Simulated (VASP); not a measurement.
Computed with optB88-vdW, VASP's PBE PAW potentials (set 64) (plane waves; VASP 6.6.1).

Input for VASP

### KPOINTS
```
Regular mesh
0
G
  8 8 6
```

POSCAR:
```
PtTe2
1
    4.0367934667     0.0000000000     0.0000000000
   -2.0183967333     3.4959653129    -0.0000000000
    0.0000000000    -0.0000000000     5.1720355254
Te Pt
2 1
Direct
  0.3333330000   0.6666670000   0.2614521105
  0.6666670000   0.3333330000   0.7385478895
  1.0000000000   0.0000000000   0.0000000000
```

**INCAR**
```
SYSTEM=PtTe2
PREC=Accurate; ENCUT=480; LREAL=.FALSE.
LASPH=.TRUE.
EDIFF=1E-6; NELM=100; ALGO=Normal
LMAXMIX=6
ISMEAR=1; SIGMA=0.1
GGA=BO; LUSE_VDW=.TRUE.; AGGAC=0.0
PARAM1=0.1833333333; PARAM2=0.22
IBRION=2; NSW=60; ISIF=3
EDIFFG=-0.02
LWAVE=.FALSE.; LCHARG=.FALSE.
```

POTCAR, in this order: Te Pt (PBE.64 set). Program: vasp_std.

Question: What will the output report for the number of irreducible k-points (NKPTS), largest plane-wave count, number of space-group operations, FFT grid (NGX, NGY, NGZ)?

Answer: 
- number of irreducible k-points (NKPTS): 50
- largest plane-wave count: 1765
- number of space-group operations: 12
- FFT grid (NGX, NGY, NGZ): 30 × 30 × 40

The compound is PtTe2 in the 1T layered structure. This run relaxes it. Symmetry was kept, so distortions that lower it aren't found. The start is the result of an earlier pass.
